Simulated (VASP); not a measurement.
Here is the system:

```
GaP
1.0
    3.84172     0.00000     0.00000
   -1.92086     3.32703     0.00000
    0.00000     0.00000     6.33293
Ga P
2 2
Direct
  0.66667   0.33333   0.50005
  0.33333   0.66667   0.00005
  0.66667   0.33333   0.87395
  0.33333   0.66667   0.37395
```

Level of theory: PBE GGA, VASP's PBE PAW potentials (set 64) (plane waves; VASP). Numerical set-up: PREC = Normal, 500 eV cut-off, 4×4×2 Γ-centred mesh, Gaussian smearing of 0.010 eV, potentials Ga_d_GW P_GW.

Problem. What does the run give for the energy per atom (σ→0), pressure?

Solution. 
- energy per atom (σ→0) = -4.507 eV/atom
- pressure = 2.49 GPa

The structure comes from a computed database's GaP entry (P6_3mc); how it stands against other phases isn't given here. The cell was not relaxed at this level. The k-mesh is coarse (spacing up to 0.50 per Å, 2π included), so the numbers may not be converged in it.
